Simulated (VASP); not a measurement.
## A VASP 6.6.1 single-point calculation on LuP

INCAR

```
NELM = 68
PREC = Accurate
ISMEAR = -1
LWAVE = .FALSE.
NSW = 0
SIGMA = 0.02
IBRION = -1
LREAL = .FALSE.
ISIF = 2
NBANDS = 19
LCHARG = .FALSE.
ENCUT = 520
LASPH = .TRUE.
ISYM = 3
GGA = PE
EDIFF = 1E-7
```

KPOINTS

```
KPOINTS created by Atomic Simulation Environment
0
Gamma
8 8 8
0 0 0
```

POSCAR

```
Lu P
 1.0000000000000000
    -0.0000000000000000    2.7599572900502949    2.7599572900502949
     2.7599572900502949    0.0000000000000000    2.7599572900502949
     2.7599572900502949    2.7599572900502949   -0.0000000000000000
 Lu  P
   1   1
Cartesian
  0.0000000000000000  0.0000000000000000  0.0000000000000000
  2.7599572900502944  2.7599572900502944  2.7599572900502944
```

The recommended PBE PAW datasets give the neutral cell 14 valence electrons.

Command

```
mpirun -np 1 vasp_std
```

OSZICAR

```
N       E                     dE             d eps       ncg     rms          rms(c)
DAV:   1     0.470155348684E+02    0.47016E+02   -0.56596E+03  1668   0.767E+02
DAV:   2    -0.111512416307E+02   -0.58167E+02   -0.54060E+02  1790   0.310E+02
DAV:   3    -0.134257358405E+02   -0.22745E+01   -0.22327E+01  1804   0.630E+01
DAV:   4    -0.134402298710E+02   -0.14494E-01   -0.14485E-01  1688   0.246E+00
DAV:   5    -0.134403012869E+02   -0.71416E-04   -0.71384E-04  1636   0.171E-01
```

Standard output (part)

```
POSCAR found type information on POSCAR LuP
 POSCAR found :  2 types and       2 ions
 LDA part: xc-table for (Slater+PW92), standard interpolation
 POSCAR, INCAR and KPOINTS ok, starting setup
 WAVECAR not read
 entering main loop
|                     _     ____    _    _    _____     _                     |
|                    | |   | |_) | | |  | | | |  __    | |                    |
|                    |_|   |  _ <  | |  | | | | |_ |   |_|                    |
|                     _    | |_) | | |__| | | |__| |    _                     |
|     internal error in CHECK_FULL_KPOINTS: KPOINTS_FULL not properly         |
|     initialised                                                             |
|     If you are not a developer, you should not encounter this problem.      |
|     Please submit a bug report.                                             |
```

VASP stopped with an error.

The run took about 11 s on one core of a shared host (Intel Xeon Platinum 8488C) and held 0.14 GiB at most.
